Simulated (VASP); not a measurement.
VASP ran on this input.

INCAR:
```
! general
SYSTEM =In
PREC   =Accurate
ENCUT  =480
LREAL  =.False.
LASPH  =.True.

! electronic loop
EDIFF  =1E-7
NELM   =100
ALGO   =Normal
LMAXMIX=4

! smearing
ISMEAR =1
SIGMA  =0.1

! functional
GGA    =PE

! ions
ISIF   =2

! output
LWAVE  =.False.
LCHARG =.False.
```

### KPOINTS
```
Automatic mesh
0
Gamma
14 14 14
0 0 0
```

File POSCAR:
```
In
1
   -1.6102286728     1.6430904824     2.5334199760
    1.6102286728    -1.6430904824     2.5334199760
    1.6102286728     1.6430904824    -2.5334199760
In
1
Direct
  1.0000000000   1.0000000000   0.0000000000
```

POTCAR, in this order: In_d (PBE.64 set). Program: vasp_std.

Write an equivalent input for the unnamed code.

One equivalent input (not run):
Unnamed-code input:
```yaml
crystal:
  lattice:
    - [-1.6102287, 1.6430905, 2.5334200]
    - [1.6102287, -1.6430905, 2.5334200]
    - [1.6102287, 1.6430905, -2.5334200]
  atoms:
    - { symbol: In, position: [1.0000000, 1.0000000, 0.0000000] }
kpoints:
  mp_grid: { grid: [14, 14, 14] }
hamiltonian:
  xc: pbe
  pseudopotentials: { kind: paw }
scf:
  occupations: { method: methfessel_paxton, width: 0.1 }
  max_iter: 100
output: { forces: true, stress: true, eigenvalues: true }
```
What does not carry over: each code has its own PAW files, so the cut-off isn't converted (ENCUT is set for VASP's; basis.ecutwfc is left out, and the unnamed code then takes the one that its files recommend); the unnamed code stops its SCF on the density residual and VASP on the energy change (EDIFF).

The compound is In in the bct structure. This cell was strained or had an atom moved on purpose.
